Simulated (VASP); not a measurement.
Here is the system:

```
CELL_PARAMETERS angstrom
      3.56599     0.00000     0.00000
     -1.78299     3.08824     0.00000
      0.00000     0.00000     5.46212
ATOMIC_POSITIONS crystal
  Dy 0.33333 0.66667 0.25000
  Dy 0.66667 0.33333 0.75000
```

Method: PBE GGA, VASP's PBE PAW potentials (set 64) (plane waves; VASP). Run with 300 eV cut-off, 7×7×4 Γ-centred mesh, Gaussian smearing of 0.27 eV, potentials Dy.

At this cut-off the stress carries a Pulay error, which pulls relaxed volumes low. Energy and stress use the plane-wave basis of the starting cell. The run has a ferromagnetic start. The 4f electrons are in the valence, without a Hubbard U or spin–orbit coupling; plain PBE describes such localised open shells poorly.

The ions, cell shape and volume are relaxed. Which structure does the run end with?

```
CELL_PARAMETERS angstrom
      3.59310     0.00000     0.00000
     -1.79655     3.11171     0.00000
      0.00000     0.00000     5.69232
ATOMIC_POSITIONS crystal
  Dy 0.33333 0.66667 0.25000
  Dy 0.66667 0.33333 0.75000
```
Space group P6_3/mmc (194), at a tolerance of 0.03 Å. The cell ends with 9.66 μB, on the sites 4.64 4.64 μB (spin only, without dysprosium's large orbital moment).

How do energy and volume change from the first to the last step?

The energy (σ→0) changes by -23.2 meV/atom and the volume by +5.8 %, in 15 ionic steps.

```tsv
step	E(σ→0) (eV)	max force (eV/Å)	pressure (GPa)	volume (Å³)
1	-15.5552	0.000	3.03	60.15
2	-15.5928	0.000	-1.23	65.23
3	-15.5987	0.000	-1.66	64.01
4	-15.5955	0.000	-0.09	62.91
5	-15.5966	0.000	0.47	63.12
6	-15.5981	0.000	0.22	63.57
7	-15.5984	0.000	-0.11	63.79
8	-15.5981	0.000	-0.06	63.86
9	-15.6008	0.000	0.04	63.63
10	-15.6017	0.000	0.14	63.45
11	-15.6017	0.000	0.05	63.48
12	-15.6017	0.000	0.08	63.50
13	-15.6015	0.000	-0.07	63.66
14	-15.6015	0.000	0.08	63.63
15	-15.6016	0.000	-0.01	63.64
```

The structure comes from a computed database's Dy entry; how it stands against other phases isn't given here. This run relaxes it. Symmetry was kept, so distortions that lower it aren't found. The run is one of a series of settings (EDIFFG = -0.01, IBRION = 2, ISIF = 3, NSW = 50 against the base run), some of them coarse on purpose.
